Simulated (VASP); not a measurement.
# Ti4Be3Al6Ni3 in VASP: a series of runs

Ti4Be3Al6Ni3 is run at these levels: PBE; tasks: single point.

All numbers are computed with VASP 6.6.1; they aren't measurements. Logs are shortened: lines on timing, memory, paths and dates and some standing lists are left out, and cuts for length are marked.

## (1) The cell of the first run

The cell holds a disordered packing, 16 atoms: a = 5.967 Å, b = 6.321 Å, c = 6.092 Å, α = 91.58°, β = 88.30°, γ = 91.60°.

## (2) Single point, PBE

Input file INCAR:

```
ALGO     = Normal         # electronic algorithm
EDIFF    = 1E-6           # SCF threshold, eV
ENCUT    = 520            # plane-wave cutoff, eV
GGA      = PE             # functional
ISIF     = 2              # what is computed and relaxed
ISMEAR   = -1             # smearing method
ISYM     = 0            
LASPH    = True           # aspherical terms in the spheres
LCHARG   = False          # write CHGCAR
LREAL    = Auto         
LWAVE    = False          # write WAVECAR
NBANDS   = 65             # bands
NELM     = 100            # most SCF steps
PREC     = Accurate       # precision mode
SIGMA    = 0.0724         # smearing width, eV
```

Input file KPOINTS:

```
Automatic mesh
0
Gamma
  1 1 1
  0.25 0.25 0.25
```

Input file POSCAR:

```
Ti4Be3Al6Ni3
1.0
    5.9660070000     -0.0851050000      0.0886860000
   -0.0851050000      6.3201460000     -0.0851570000
    0.0886860000     -0.0851570000      6.0902670000
Al Ti Be Ni
6 4 3 3
Direct
    1.0461688992      0.8225871051      0.4658266239
    0.8530560580      0.1467144803      0.7367873421
    0.1879159089      0.9027236694      0.9024837054
    0.6568197782      0.4448339809      0.5458043151
    0.8328143205      0.5389028946     -0.0164483129
    0.4907771175      0.2417048700      0.9354190551
    0.5610358769      0.9245213182      0.5570035655
    0.8305854618      0.1568432507      0.2701042497
    0.1903387704      0.5143663043      0.6832950850
    0.4110377093      0.6433697235      0.1527087639
    0.1323987676      0.2891731023      1.0460963693
    0.3918847233      0.2933125208      0.3351527816
    0.6514789650      0.9027428173      0.9534071013
    0.3488519402      0.0154698148      0.2136576409
    0.2508330617      0.1420922822      0.6257127596
    1.0234739074      0.4389234088      0.3623692678
```

Potentials or basis: VASP PAW PBE potentials, release 64 (Al, Ti_sv, Be, Ni).

The run is started by

```
$ cat potpaw_PBE.64/Al/POTCAR potpaw_PBE.64/Ti_sv/POTCAR potpaw_PBE.64/Be/POTCAR potpaw_PBE.64/Ni/POTCAR > POTCAR
$ mpirun -np 1 vasp_std > vasp.out
```

OUTCAR:

```text
EDIFF = 1E-6
   ENCUT = 520
   GGA = PE
   ISIF = 2
   ISMEAR = -1
   ISYM = 0
   LASPH = True
   LREAL = Auto
   NELM = 100
   PREC = Accurate

 ion  position               nearest neighbor table
   1  0.046  0.823  0.466-  16 2.49  15 2.52   9 2.57  14 2.63   8 2.81   3 2.84   2 2.84   7 3.02
                            10 3.07   4 3.32
   2  0.853  0.147  0.737-  13 2.34  15 2.45   7 2.47   6 2.52   4 2.57  11 2.67   3 2.79   1 2.84
                             8 2.85   5 2.87   9 3.05  16 3.10
   3  0.188  0.903  0.902-  14 2.24  15 2.31  11 2.60  10 2.68   9 2.76   6 2.77   2 2.79  13 2.79
                             1 2.84   7 3.02   5 3.12
   4  0.657  0.445  0.546-  12 2.24  16 2.43   2 2.57   8 2.65   6 2.87   9 2.92   5 2.93  15 3.08
                             7 3.10   1 3.32
   5  0.833  0.539  0.984-  11 2.46  13 2.58  16 2.70   6 2.75   9 2.77  10 2.78   2 2.87   4 2.93
                             8 3.02   3 3.12
   6  0.491  0.242  0.935-  11 2.25  14 2.37  13 2.38  15 2.46  12 2.50   2 2.52   5 2.75   3 2.77
                             4 2.87  10 2.88   8 2.99   9 3.00   7 3.04
   7  0.561  0.925  0.557-  15 2.36   2 2.47  13 2.50  14 2.56   8 2.76   1 3.02   3 3.02   6 3.04
                             4 3.10
   8  0.831  0.157  0.270-  16 2.17  11 2.37   4 2.65   7 2.76   1 2.81   2 2.85   6 2.99   5 3.02

   9  0.190  0.514  0.683-  16 2.25  15 2.41   1 2.57   3 2.76   5 2.77   4 2.92   6 3.00   2 3.05

  10  0.411  0.643  0.153-  14 2.41  13 2.47  12 2.50   3 2.68   5 2.78   6 2.88  16 2.90   1 3.07

  11  0.132  0.289  0.046-  16 2.21   6 2.25   8 2.37  12 2.38  14 2.45   5 2.46   3 2.60   2 2.67

  12  0.392  0.293  0.335-  14 1.90  15 2.17   4 2.24  11 2.38  16 2.41  10 2.50   6 2.50
  13  0.651  0.903  0.953-   2 2.34   6 2.38  10 2.47  14 2.47   7 2.50   5 2.58   3 2.79
  14  0.349  0.015  0.214-  12 1.90   3 2.24   6 2.37  10 2.41  11 2.45  13 2.47   7 2.56   1 2.63
                            15 2.67
  15  0.251  0.142  0.626-  12 2.17   3 2.31   7 2.36   9 2.41   2 2.45   6 2.46   1 2.52  14 2.67
                            16 2.89   4 3.08
  16  0.023  0.439  0.362-   8 2.17  11 2.21   9 2.25  12 2.41   4 2.43   1 2.49   5 2.70  15 2.89
                            10 2.90   2 3.10

IMPORTANT INFORMATION: All symmetrisations will be switched off!
NOSYMM: (Re-)initialisation of all symmetry stuff for point group C_1.

----------------------------------------------------------------------------------------

                                     Primitive cell

  volume of cell :     229.5040

  direct lattice vectors                    reciprocal lattice vectors
     5.966007000 -0.085105000  0.088686000     0.167683879  0.002225494 -0.002410682
    -0.085105000  6.320146000 -0.085157000     0.002225494  0.158283544  0.002180788
     0.088686000 -0.085157000  6.090267000    -0.002410682  0.002180788  0.164262011

  length of vectors
     5.967273045  6.321292592  6.091507946     0.167715972  0.158314210  0.164294173

  position of ions in fractional coordinates (direct lattice)
[... 98 lines left out ...]
   ISMEAR =    -1;   SIGMA  =   0.07  broadening in eV -4-tet -1-fermi 0-gaus
   EFERMI_NEDOS =   21; number of points for ismear=-14 and -15
   IALGO  =     38    algorithm
   IMIX   =      4    mixing-type and parameters
     AMIX     =   0.40;   BMIX     =  1.00
     AMIX_MAG =   1.60;   BMIX_MAG =  1.00
  volume/ion in A,a.u.               =      14.34        96.80
  Fermi-wavevector in a.u.,A,eV,Ry     =   1.249333  2.360897 21.236413  1.560832
  Thomas-Fermi vector in A             =   2.383378
   LORBIT       =      0    0 simple, 1 ext, 2 COOP (PROOUT), +10 PAW based schemes
   GGA     = PE    functional components
   LHFCALC =     F    Hartree Fock is set to
   AEXX    =    0.0000 exact exchange contribution
   IVDW    =     0    specifies the selected vdW correction
   LEPSILON=     F    determine dielectric tensor
   LRPA    =     F    only Hartree local field effects (RPA)
 non-spin polarized calculation
  energy-cutoff  :      520.00
  volume of cell :      229.50
 maximum number of plane-waves:      6187
 NGX is ok and might be reduce to    48
   NGX = 23   NGY = 23   NGZ = 23

 number of electron     102.0000003 magnetization

 Free energy of the ion-electron system (eV)
  ---------------------------------------------------
  ext. energy  EPLUGINS =         0.00000000
  ---------------------------------------------------
  free energy    TOTEN  =       -82.36781083 eV

  energy without entropy =      -82.13480734  energy(sigma->0) =      -82.25130908

 E-fermi :   7.7770     XC(G=0): -10.9110

 val. band max:        7.7374675396   @ k =   0.2500   0.2500   0.2500
 cond. band min:       7.8172685680   @ k =   0.2500   0.2500   0.2500
 fundamental gap:      0.0798010284
 Fermi energy:         7.7770386940

 k-point     1 :       0.2500    0.2500    0.2500
  band No.  band energies     occupation
      1     -49.3125      2.00000
      2     -49.1150      2.00000
      3     -49.0577      2.00000
      4     -48.9878      2.00000
      5     -25.6351      2.00000
      6     -25.5839      2.00000
[... 55 lines left out ...]
     62       9.5187      0.00000
     63       9.6371      0.00000
 [bands above 63 left out]

------------------------ aborting loop because EDIFF is reached ----------------------------------------

  FORCE on cell =-STRESS in cart. coord.  units (eV):
  Direction    XX          YY          ZZ          XY          YZ          ZX
  --------------------------------------------------------------------------------------
  -------------------------------------------------------------------------------------
  Total        4.1126371     12.5114174      4.2773118     -1.2614481      0.1486488      0.3422916
  in kB       28.7104944     87.3427360     29.8600955     -8.8062231      1.0377236      2.3895522
  external PRESSURE =      48.6377753 kB  Pullay stress =       0.0000000 kB

 VOLUME and BASIS-vectors are now :
 -----------------------------------------------------------------------------
  energy-cutoff  :      520.00
  volume of cell :      229.50
      direct lattice vectors                 reciprocal lattice vectors
     5.966007000 -0.085105000  0.088686000     0.167683879  0.002225494 -0.002410682
    -0.085105000  6.320146000 -0.085157000     0.002225494  0.158283544  0.002180788
     0.088686000 -0.085157000  6.090267000    -0.002410682  0.002180788  0.164262011

 POSITION                                       TOTAL-FORCE (eV/Angst)
 -----------------------------------------------------------------------------------
      0.24675      5.15527      2.77105        -0.251553      0.491083     -0.780231
      5.14219      0.79192      4.55039         2.217084      0.385966      0.419534
      1.12432      5.61250      5.43616        -1.088084     -0.707142     -0.332312
      3.92914      2.70904      3.34446         0.009359      1.600113      0.407825
      5.00994      3.25131      6.01806         0.274033      1.067984      0.741171
      2.99037      1.40619      5.71989         0.031668      0.568927     -0.163925
[... 8 lines left out ...]
      1.53987      0.82341      3.82090        -0.640462      0.488271     -1.091548
      0.13483      2.74120      2.17163         0.871223      0.914455     -0.216845
 -----------------------------------------------------------------------------------
    total drift:                               -0.010528      0.014541     -0.002572

  FREE ENERGIE OF THE ION-ELECTRON SYSTEM (eV)
  ---------------------------------------------------
  free  energy   TOTEN  =       -82.3678108278 eV

  energy  without entropy=      -82.1348073373  energy(sigma->0) =      -82.25130908
```

stdout:

```text
POSCAR found type information on POSCAR AlTiBeNi
 POSCAR found :  4 types and      16 ions
 scaLAPACK will be used
 LDA part: xc-table for (Slater+PW92), standard interpolation
 POSCAR, INCAR and KPOINTS ok, starting setup
 FFT: planning ... GRIDC
 FFT: planning ... GRID_SOFT
 FFT: planning ... GRID
 WAVECAR not read
 entering main loop
```

It took 73 s on 1 thread of Intel Xeon 8259CL, shared host; peak memory 0.32 GiB.

What came out:

- Free energy: -82.3678 eV
- Pressure: 4.9 GPa
- Largest force: 2.686 eV/Å

Forces on the atoms (eV/Å):
```
Al  -0.252  0.491 -0.780
Al   2.217  0.386  0.420
Al  -1.088 -0.707 -0.332
Al   0.009  1.600  0.408
Al   0.274  1.068  0.741
Al   0.032  0.569 -0.164
Ti  -0.853 -1.126 -0.334
Ti  -0.882 -2.130 -1.378
Ti   1.258 -0.324  1.042
Ti  -0.069 -1.147  0.308
Be   0.247  0.427 -0.496
Be  -0.601  1.307  0.430
Be   0.002 -0.432  0.896
Ni  -0.525 -1.386  0.549
Ni  -0.640  0.488 -1.092
Ni   0.871  0.914 -0.217
```

Levels at points of the mesh, in eV from the Fermi level:
```csv
k point,band 48,band 49,band 50,band 51,band 52,band 53,band 54,band 55
"(0.25, 0.25, 0.25)",-0.73,-0.51,-0.25,-0.04,0.04,0.24,0.54,0.74
```

Caveat: the k points lie up to 1.05 Å⁻¹ apart; the atoms stand as in a frame of molecular dynamics.

## (3) Single point, PBE

Input file INCAR:

```
PREC = Accurate
ENCUT = 520
EDIFF = 1E-7
ISMEAR = -1
SIGMA = 0.05
LREAL = Auto
LASPH = T
NELM = 100
ALGO = Normal
ISIF = 2
LWAVE = F
LCHARG = F
GGA = PE
ISYM = 0
NBANDS = 65
```

KPOINTS is that of step 2.

Input file POSCAR:

```
Ti4Be3Al6Ni3
1.0
    5.9660070000     -0.0851050000      0.0886860000
   -0.0851050000      6.3201460000     -0.0851570000
    0.0886860000     -0.0851570000      6.0902670000
Al Ti Be Ni
6 4 3 3
Direct
    0.0313024691      0.8114914109      0.4219406281
    0.8781410133      0.1566531367      0.6829210111
    0.1135337022      0.8836937101      0.9070303248
    0.7007431061      0.5326648115      0.5748163478
    0.8546770317      0.5425856179      1.0185778516
    0.5018949263      0.2378074220      0.8926319508
    0.5008754875      0.8869636279      0.5692147024
    0.8134818970      0.1505908412      0.2254509382
    0.2485110267      0.5110504687      0.6852877018
    0.3979929504      0.6201499600      0.1632290846
    0.1416094927      0.2900014226      0.0305160466
    0.4506009949      0.2875718634      0.3500565340
    0.6716730088      0.8677919339      0.9658746596
    0.3543498488      0.0023613849      0.1929536452
    0.2287451897      0.1295006102      0.5860986698
    0.0369766485      0.4267250479      0.3728490580
```

Potentials or basis: VASP PAW PBE potentials, release 64 (Al, Ti_sv, Be, Ni).

The run is started by

```
$ cat potpaw_PBE.64/Al/POTCAR potpaw_PBE.64/Ti_sv/POTCAR potpaw_PBE.64/Be/POTCAR potpaw_PBE.64/Ni/POTCAR > POTCAR
$ mpirun -np 1 vasp_std > vasp.out
```

Wall time 80 s (1 thread of Intel Xeon 8259CL, shared host); peak memory 0.33 GiB.

The run converged. Its results:

```yaml
Free_energy: -84.0754 eV
Pressure: 0.1 GPa
Largest_force: 1.634 eV/Å
```

Forces in eV/Å, atoms in the order of the input:
```
Al   0.108 -0.053  0.123
Al  -1.404  0.249  0.799
Al  -0.019  0.183 -0.076
Al   0.486 -0.622 -0.474
Al   0.325  0.008  0.556
Al  -0.030 -0.265  0.295
Ti   0.021  0.743 -0.244
Ti   0.465 -0.930 -0.624
Ti  -0.420  0.576  0.001
Ti   0.101 -0.391  0.027
Be   0.178  0.026  0.008
Be  -0.390  0.036  0.493
Be  -0.316  0.366 -0.428
Ni  -0.080  0.341 -0.153
Ni   0.668  0.224 -0.221
Ni   0.305 -0.491 -0.084
```

Stress tensor (GPa, compression positive):
```
 1.39 -5.11  0.98
-5.11  3.57 -2.15
 0.98 -2.15 -4.72
```

Levels at points of the mesh, in eV from the Fermi level:
```tsv
k point	band 47	band 48	band 49	band 50	band 51	band 52	band 53	band 54	band 55	band 56
(0.25, 0.25, 0.25)	-1.03	-0.83	-0.60	-0.50	-0.12	0.13	0.26	0.37	0.52	0.70
```

Caveat: the k points lie up to 1.05 Å⁻¹ apart; the atoms stand as in a frame of molecular dynamics.

## (4) Single point, PBE

Input file INCAR:

```
SYSTEM = Ti4Be3Al6Ni3
PREC = Accurate
ENCUT = 520
EDIFF = 1E-6
ISMEAR = -1
SIGMA = 0.05
LREAL = Auto
LASPH = .TRUE.
NELM = 60
ALGO = Normal
ISIF = 2
LWAVE = .FALSE.
LCHARG = .FALSE.
GGA = PE
ISYM = 0
NBANDS = 65
```

KPOINTS is that of step 3.

Input file POSCAR:

```
Ti4Be3Al6Ni3
1.0
    5.9660070000     -0.0851050000      0.0886860000
   -0.0851050000      6.3201460000     -0.0851570000
    0.0886860000     -0.0851570000      6.0902670000
Al Ti Be Ni
6 4 3 3
Direct
    0.0315304476      0.7946101826      0.4401983214
    0.8189924356      0.1136791841      0.7065383858
    0.1092602641      0.8987805270      0.9018584239
    0.7272667751      0.5307614247      0.6002049942
    0.8406815210      0.5789679105      1.0795415848
    0.4880957542      0.2419302366      0.9106712059
    0.4796899742      0.8751970408      0.5377838721
    0.8153586958      0.1109867302      0.2056112475
    0.2616997553      0.5255762561      0.6845792463
    0.3489214891      0.6144996726      0.1482753543
    0.1266075908      0.2866581882     -0.0020942217
    0.4711744699      0.3115822666      0.3910202676
    0.5891443582      0.8797066170      0.9469935095
    0.3312285477      0.0218741966      0.2045505404
    0.2009859408      0.1261965231      0.5777510047
    0.0444127402      0.4071339469      0.3709764313
```

The run is started by

```
$ cat potpaw_PBE.64/Al/POTCAR potpaw_PBE.64/Ti_sv/POTCAR potpaw_PBE.64/Be/POTCAR potpaw_PBE.64/Ni/POTCAR > POTCAR
$ mpirun -np 1 vasp_std > vasp.out
```

Wall time 77 s (1 thread of Intel Xeon 8259CL, shared host); peak memory 0.33 GiB.

Results (log left out):

```
Free energy   : -84.3892 eV
Pressure      : -0.7 GPa
Largest force : 1.219 eV/Å
```

Forces on the atoms (eV/Å):
```
Al  -0.206  0.397 -0.049
Al   0.918  0.519 -0.611
Al   0.540 -0.409 -0.039
Al   0.359 -0.215  0.350
Al  -0.087 -0.260 -0.022
Al  -0.156  0.408  0.060
Ti   0.143  0.347 -0.298
Ti  -0.008  0.035  0.163
Ti  -0.521  0.048  0.468
Ti   0.265 -0.307 -0.156
Be  -0.930  0.263  0.117
Be  -0.122 -0.742  0.004
Be   0.263 -0.623 -0.062
Ni  -0.366  0.681 -0.228
Ni  -0.060  0.612  0.751
Ni  -0.032 -0.754 -0.448
```

Stress tensor (GPa, compression positive):
```
 0.50 -3.76  1.28
-3.76 -1.34 -3.03
 1.28 -3.03 -1.34
```

Levels at points of the mesh, in eV from the Fermi level:
| k point | band 48 | band 49 | band 50 | band 51 | band 52 | band 53 | band 54 | band 55 |
| --- | --- | --- | --- | --- | --- | --- | --- | --- |
| (0.25, 0.25, 0.25) | -0.75 | -0.60 | -0.50 | -0.10 | 0.10 | 0.25 | 0.49 | 0.63 |

Caveat: the k points lie up to 1.05 Å⁻¹ apart; the atoms stand as in a frame of molecular dynamics. Spin polarisation is off, so any magnetic state and its effect on volume and gap are missing.

## (5) Overview

| cell | smearing | pressure (GPa) | largest force (eV/Å) |
| --- | --- | --- | --- |
| as given, atomic positions A | fermi-dirac 0.0724 eV | 4.9 | 2.69 |
| as given, atomic positions B | fermi-dirac 0.05 eV | 0.1 | 1.63 |
| as given, atomic positions C | fermi-dirac 0.05 eV | -0.7 | 1.22 |

Alike in all rows: task single point; level PBE; potentials or basis VASP PAW PBE potentials, release 64 (Al, Ti_sv, Be, Ni); no spin polarisation; k mesh 1 × 1 × 1, shifted; cutoff (eV) 520.

Caveats: all runs use coarse meshes; the atoms stand as in a frame of molecular dynamics.

Total energies depend on the potentials used, so only differences within one code and one set of settings carry meaning.
